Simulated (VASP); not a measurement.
# A VASP study of HfN2 (PBEsol): structure first, properties next, part 4 of 6

Wanted: the relaxed cell of HfN2 and its properties. The cell is invented: it takes the structure of a Materials Project entry for WN2 (space group 187 there), with some of its atoms replaced by other elements, volume scaled by an estimate. It may not be a known or stable phase.

VASP 6.6.1, plane waves and PAW; the level of theory is named at each step.

Still holding for the runs below: Spin-orbit coupling is off here; it can split and shift levels that hold much weight on Hf by tenths of an eV or more.

So far. Step 5 (Band structure (PBEsol)): There is no gap at this level. Step 6 (Density of states (PBEsol)): The finer mesh and the other smearing move the Fermi level by +0.09 eV from the 8×8×6 run, one measure of the sampling error in the zero of the bands above. Of the states within 0.3 eV of the Fermi level, the largest shares in the PAW spheres are Hf d 40 %, N p 20 % and Hf p 9 %. The rest lies in smaller channels or between the spheres.

## Step 7: Bands along the symmetry lines (TB-mBJ)

This step: TB-mBJ; plane waves and PAW (Hf_pv, N); invented cell (VASP 6.6.1).

Levels along the symmetry lines show where the bands peak and cross; KPOINTS_OPT computes them in the converged potential. TB-mBJ is a local potential fitted to gaps: it costs far less than a hybrid but gives no energy.

INCAR reads:

```
SYSTEM = HfN2
PREC = Accurate
ENCUT = 520
EDIFF = 1E-06
NELM = 150
ISMEAR = 0
SIGMA = 0.05
LREAL = .FALSE.
ALGO = Normal
METAGGA = MBJ
LASPH = .TRUE.
LORBIT = 11
LWAVE = .FALSE.
LCHARG = .FALSE.
```

POSCAR reads:

```
HfN2
1.0
    3.2267951798     -0.0000001142      0.0000000000
   -1.6133982797      2.7944862001      0.0000000000
    0.0000000000      0.0000000000      3.7742408865
Hf N
1 2
Direct
    0.6666666700      0.3333333300      0.5000000000
    0.0000000000      0.0000000000      0.8118065567
    0.0000000000      0.0000000000      0.1881934433
```

KPOINTS reads:

```
Automatic mesh
0
Gamma
8 8 6
0 0 0
```

KPOINTS_OPT reads:

```
Line mode
16
Line-mode
Reciprocal
  0.00000000   0.00000000   0.00000000 GAMMA
  0.50000000   0.00000000   0.00000000 M

  0.50000000   0.00000000   0.00000000 M
  0.33333333   0.33333333   0.00000000 K

  0.33333333   0.33333333   0.00000000 K
  0.00000000   0.00000000   0.00000000 GAMMA

  0.00000000   0.00000000   0.00000000 GAMMA
  0.00000000   0.00000000   0.50000000 A

  0.00000000   0.00000000   0.50000000 A
  0.50000000   0.00000000   0.50000000 L

  0.50000000   0.00000000   0.50000000 L
  0.33333333   0.33333333   0.50000000 H

  0.33333333   0.33333333   0.50000000 H
  0.00000000   0.00000000   0.50000000 A

  0.50000000   0.00000000   0.50000000 L
  0.50000000   0.00000000   0.00000000 M

  0.33333333   0.33333333   0.00000000 K
  0.33333333   0.33333333   0.50000000 H
```

The projector-augmented-wave data sets are Hf_pv and N (PBE family, release 64).

On the command line:

```console
$ mpirun -np 1 vasp_std
```

The log of the run:

```text
[banner, memory and clock lines left out]
running    1 mpi-ranks, on    1 nodes
 distrk:  each k-point on    1 cores,    1 groups
 distr:  one band on    1 cores,    1 groups

 POSCAR found type information on POSCAR HfN
 POSCAR found :  2 types and       3 ions
 [... a notice as in an earlier step ...]

 LDA part: xc-table for (None), standard interpolation
 POSCAR, INCAR and KPOINTS ok, starting setup
 FFT: planning ... GRIDC
 FFT: planning ... GRID_SOFT
 FFT: planning ... GRID
 WAVECAR not read
 entering main loop
       N       E                     dE             d eps       ncg     rms          rms(c)
DAV:   1     0.862278265767E+03    0.86228E+03   -0.11145E+04  1120   0.137E+03
DAV:   2     0.766442600391E+03   -0.95836E+02   -0.93247E+02  1396   0.295E+02
DAV:   3     0.762928353898E+03   -0.35142E+01   -0.35073E+01  1510   0.526E+01
DAV:   4     0.762902875826E+03   -0.25478E-01   -0.25469E-01  1396   0.487E+00
DAV:   5     0.762902481141E+03   -0.39469E-03   -0.39463E-03  1504   0.521E-01    0.564E+01
DAV:   6     0.765561670163E+03    0.26592E+01   -0.64531E+01  1474   0.626E+01    0.466E+01
DAV:   7     0.762982154944E+03   -0.25795E+01   -0.53529E+01  1204   0.379E+01    0.200E+01
DAV:   8     0.767005542805E+03    0.40234E+01   -0.44671E+01  1260   0.338E+01    0.144E+01
DAV:   9     0.766922043229E+03   -0.83500E-01   -0.38980E+01  1288   0.295E+01    0.546E+00
DAV:  10     0.768431027659E+03    0.15090E+01   -0.16255E+01  1278   0.206E+01    0.587E+00
DAV:  11     0.768328000811E+03   -0.10303E+00   -0.76348E+00  1312   0.135E+01    0.334E+00
DAV:  12     0.768370134094E+03    0.42133E-01   -0.18772E+00  1288   0.768E+00    0.485E+00
DAV:  13     0.767647007737E+03   -0.72313E+00   -0.11631E+00  1264   0.595E+00    0.408E+00
DAV:  14     0.767061795964E+03   -0.58521E+00   -0.83817E-01  1420   0.799E+00    0.668E+00
DAV:  15     0.766886216854E+03   -0.17558E+00   -0.16259E-01  1468   0.403E+00    0.823E+00
DAV:  16     0.766233835732E+03   -0.65238E+00   -0.49294E-01  1414   0.505E+00    0.114E+01
DAV:  17     0.766967037550E+03    0.73320E+00   -0.32365E-01  1318   0.335E+00    0.101E+01
DAV:  18     0.767184896799E+03    0.21786E+00   -0.30169E-01  1456   0.452E+00    0.805E+00
DAV:  19     0.767488192527E+03    0.30330E+00   -0.21041E-01  1444   0.391E+00    0.611E+00
DAV:  20     0.767469412605E+03   -0.18780E-01   -0.27175E-02  1216   0.148E+00    0.626E+00
DAV:  21     0.767928654970E+03    0.45924E+00   -0.27364E-01  1342   0.345E+00    0.417E+00
DAV:  22     0.768089374227E+03    0.16072E+00   -0.81110E-02  1318   0.267E+00    0.355E+00
DAV:  23     0.768516280809E+03    0.42691E+00   -0.18580E-01  1390   0.309E+00    0.184E+00
DAV:  24     0.768628445213E+03    0.11216E+00   -0.54524E-02  1234   0.177E+00    0.201E+00
DAV:  25     0.768655084593E+03    0.26639E-01   -0.57152E-03  1378   0.571E-01    0.187E+00
DAV:  26     0.768620043482E+03   -0.35041E-01   -0.26676E-03  1324   0.291E-01    0.208E+00
DAV:  27     0.768796278186E+03    0.17623E+00   -0.33243E-02  1354   0.120E+00    0.143E+00
DAV:  28     0.768910630887E+03    0.11435E+00   -0.13565E-02  1306   0.101E+00    0.124E+00
DAV:  29     0.769001117599E+03    0.90487E-01   -0.56749E-03  1426   0.595E-01    0.900E-01
DAV:  30     0.769197706526E+03    0.19659E+00   -0.25510E-02  1420   0.127E+00    0.359E-01
[...]
DAV:  54     0.769360108808E+03   -0.22366E-04   -0.17433E-09   578   0.263E-04    0.407E-04
DAV:  55     0.769360058149E+03   -0.50658E-04   -0.25257E-09   578   0.418E-04    0.237E-04
DAV:  56     0.769360048932E+03   -0.92176E-05   -0.56088E-10   578   0.234E-04    0.187E-04
DAV:  57     0.769360005155E+03   -0.43776E-04   -0.22873E-09   578   0.327E-04    0.556E-05
DAV:  58     0.769359997845E+03   -0.73099E-05   -0.11281E-09   578   0.263E-04    0.216E-05
DAV:  59     0.769359991506E+03   -0.63397E-05   -0.26824E-10   578   0.113E-04    0.303E-05
DAV:  60     0.769359982963E+03   -0.85424E-05   -0.13335E-10   578   0.920E-05    0.413E-05
DAV:  61     0.769359991282E+03    0.83191E-05   -0.74137E-11   578   0.741E-05    0.237E-05
DAV:  62     0.769359993289E+03    0.20066E-05   -0.30617E-11   578   0.440E-05    0.196E-05
DAV:  63     0.769359995188E+03    0.18991E-05   -0.39699E-12   578   0.154E-05    0.167E-05
DAV:  64     0.769359994110E+03   -0.10784E-05   -0.46599E-12   578   0.128E-05    0.216E-05
DAV:  65     0.769359994082E+03   -0.27672E-07   -0.94556E-13   578   0.101E-05
   1 F= 0.76935999E+03 E0= 0.76935999E+03  d E =-.250639E-12
 Start KPOINTS_OPT (optional k-point list driver)
k-point batch [1-40\144]
       N       E                     dE             ncg
DAV:   1    -0.230444061815E+04   -0.25368E+05     1120
DAV:   2    -0.598907378831E+04   -0.36846E+04     1434
DAV:   3    -0.612449153271E+04   -0.13542E+03     1516
DAV:   4    -0.612580755087E+04   -0.13160E+01     1370
DAV:   5    -0.612582910746E+04   -0.21557E-01     1540
DAV:   6    -0.612582994251E+04   -0.83505E-03     1540
DAV:   7    -0.612582995433E+04   -0.11826E-04     1376
DAV:   8    -0.612582995484E+04   -0.51026E-06     1036
[...]
k-point batch [121-144\144]
       N       E                     dE             ncg
DAV:   1     0.914321236625E+04   -0.21262E+05      672
DAV:   2     0.695055455802E+04   -0.21927E+04      872
DAV:   3     0.687660772725E+04   -0.73947E+02      918
DAV:   4     0.687593386716E+04   -0.67386E+00      834
DAV:   5     0.687591870539E+04   -0.15162E-01      956
DAV:   6     0.687591810806E+04   -0.59733E-03      958
DAV:   7     0.687591809747E+04   -0.10584E-04      840
DAV:   8     0.687591809704E+04   -0.43707E-06      648
```

It took 98 s on 1 MPI rank of Intel Xeon Platinum 8488C (Sapphire Rapids), shared host; peak memory 0.17 GiB.

Parts of OUTCAR (step 7):

```text
   NELECT =      20.0000    total number of electrons

 E-fermi :   7.3661

 k-point     1 :       0.0000    0.0000    0.0000
  band No.  band energies     occupation
    ...
      6      -2.0211      2.00000
      7       1.4732      2.00000
      8       1.4732      2.00000
      9       6.0885      2.00000
     10       6.0885      2.00000
     11       9.1159      0.00000
     12      11.2610      0.00000
     13      11.4205      0.00000
     14      11.4205      0.00000

  Total       -7.8002403     -7.8002377     -3.7892505      0.0000022      0.0000000      0.0000000
  in kB     -367.2109201   -367.2108004   -178.3860622      0.0001036      0.0000000      0.0000000
  external PRESSURE =    -304.2692609 kB  Pullay stress =       0.0000000 kB

 POSITION                                       TOTAL-FORCE (eV/Angst)
 -----------------------------------------------------------------------------------
      1.61340      0.93150      1.88712         0.000000     -0.000000      0.000000
      0.00000      0.00000      3.06395        -0.000000      0.000000     -5.546584
      0.00000      0.00000      0.71029        -0.000000      0.000000      5.546584
 -----------------------------------------------------------------------------------
    total drift:                               -0.000029      0.000017      0.000000

  FREE ENERGIE OF THE ION-ELECTRON SYSTEM (eV)
  ---------------------------------------------------
  free  energy   TOTEN  =       769.3599940821 eV

  energy  without entropy=      769.3599940821  energy(sigma->0) =      769.35999408

[... 8 parts as in an earlier step ...]

[... 9 further parts left out ...]
```

This functional is a potential without an energy, so its energies, forces and stress mean nothing and are not read.

Numbers from this step:

- SCF cycles: 65
- irreducible k-points: 40
- Fermi energy: 7.366 eV
- metallic, judged on the points sampled: no
- least gap on mesh and path: 0.7334 eV
- least direct gap on mesh and path: 1.200 eV
- valence top at k: 0.3333, 0.3333, 0
- conduction bottom at k: 0.4, 0, 0
- least direct gap at k: 0.2667, 0.2667, 0

Electronic bands along the path, in eV, zero at the valence-band top; v1 is the highest filled band, c1 the lowest empty one:

| point | v4 | v3 | v2 | v1 | c1 | c2 |
| --- | --- | --- | --- | --- | --- | --- |
| Γ | -5.80 | -5.80 | -1.18 | -1.18 | 1.84 | 3.99 |
| 0.47 of the way | -6.76 | -5.45 | -1.82 | -1.29 | 1.13 | 4.01 |
| M | -7.24 | -5.07 | -2.44 | -1.62 | 0.74 | 4.91 |
| 0.47 of the way | -7.19 | -5.47 | -3.28 | -0.63 | 0.88 | 4.09 |
| K | -6.94 | -6.10 | -3.79 | 0.00 | 1.23 | 3.20 |
| 0.47 of the way | -7.05 | -5.43 | -2.58 | -0.82 | 0.85 | 4.23 |
| Γ | -5.80 | -5.80 | -1.18 | -1.18 | 1.84 | 3.99 |
| 0.47 of the way | -5.53 | -5.53 | -2.07 | -2.07 | 2.07 | 3.98 |
| A | -5.02 | -4.23 | -3.12 | -3.12 | 1.00 | 4.39 |
| 0.47 of the way | -5.51 | -4.50 | -3.77 | -2.25 | 1.98 | 4.50 |
| L | -6.02 | -4.82 | -3.71 | -0.96 | 1.85 | 5.40 |
| 0.47 of the way | -5.72 | -4.90 | -3.39 | -1.23 | 1.97 | 4.63 |
| H | -5.29 | -5.23 | -2.61 | -1.92 | 1.97 | 4.53 |
| 0.47 of the way | -5.69 | -4.59 | -3.79 | -1.84 | 2.47 | 4.10 |
| A | -5.02 | -4.23 | -3.12 | -3.12 | 1.00 | 4.39 |
| jump to L | -6.02 | -4.82 | -3.71 | -0.96 | 1.85 | 5.40 |
| 0.47 of the way | -6.67 | -5.67 | -2.51 | -1.57 | 1.28 | 5.34 |
| M | -7.24 | -5.07 | -2.44 | -1.62 | 0.74 | 4.91 |
| jump to K | -6.94 | -6.10 | -3.79 | 0.00 | 1.23 | 3.20 |
| 0.53 of the way | -6.49 | -6.21 | -2.63 | -1.31 | 1.57 | 4.03 |
| H | -5.29 | -5.23 | -2.61 | -1.92 | 1.97 | 4.53 |

Of the projections kept (Hf, N), the largest for each band there, as a share of the weight inside these atoms' spheres; weight between the spheres isn't counted:

| point | v4 | v3 | v2 | v1 | c1 | c2 |
| --- | --- | --- | --- | --- | --- | --- |
| Γ | N 0.70 | N 0.70 | N 0.66 | N 0.66 | Hf 0.87 | Hf 0.55 |
| M | N 0.71 | N 0.82 | N 0.55 | N 0.66 | Hf 0.93 | Hf 0.87 |
| K | N 0.76 | N 0.75 | Hf 0.50 | N 0.77 | Hf 0.91 | Hf 0.94 |
| Γ | N 0.70 | N 0.70 | N 0.66 | N 0.66 | Hf 0.87 | Hf 0.55 |
| A | N 0.84 | N 0.91 | Hf 0.53 | Hf 0.53 | Hf 0.76 | Hf 0.93 |
| L | N 0.73 | N 0.86 | N 0.51 | N 0.68 | Hf 0.77 | Hf 0.73 |

The electronic bands as a text plot (rows in eV, shown from -8.0 to 3.2 only):

```
    3.0 |           +
    2.5 |                             +         ++
    2.0 |++                 ++++     + +++++++++  +   +        ++
    1.6 |  +              ++    +   +              +   ++    ++
    1.1 |   +     ++++   +       +++                ++   +  +
    0.6 |    +++++    +++                                 ++
    0.2 |           *
   -0.3 |         ** **                                     *
   -0.8 |              **                *            *      *
   -1.2 |*****   *       *****         ** **           **     *
   -1.7 |  ** ***         *   *       *     ******       ***
   -2.2 |    ***         *     *     *            *      **    **
   -2.6 |       *       *       *   *        **    *    *  *  * *
   -3.1 |        *     *         ***        *  *    ** *     *
   -3.6 |         *****             **  ****    ***** *     *
   -4.0 |                         **  **             *
   -4.5 |                        *  ****         ****
   -5.0 |     ***                ***    *********   ***   **
   -5.4 |  ***   **   *****    **   **      ****  ***    *      *
   -5.9 |**        ***     ****      *******    ***   ***      *
   -6.4 |  *              *           **         *      *   ***
   -6.8 |   **     ***  **     *        ***     *     ****  ***
   -7.3 |     *****   **                   *****         *** * **
   -7.8 |                                                   *
         Γ      M   K       Γ     A      L   H       A|L  M|K   H
```

The gap is 0.73 eV, indirect, from K to a point between the labelled ones.

[end of part 4 of 6]

[Lines on the potential files, build, host, timing and source positions are cut from VASP's logs without a mark.]

[Logs are printed without paths, hosts, clocks, repeated set-up lines and the standing remarks that a program may print on its own settings, such as how far it seeks lower states.]

[Hosts, paths, dates, database ids (printed as entryN), source tags and the programs' standing remarks are cut or masked in the printed files.]

[A measured line is paired with the nearest computed mode of its activity, which favours agreement.]

[In band tables of VASP the shares of atoms and orbitals are scaled to a sum of 1 inside the atoms' spheres.]
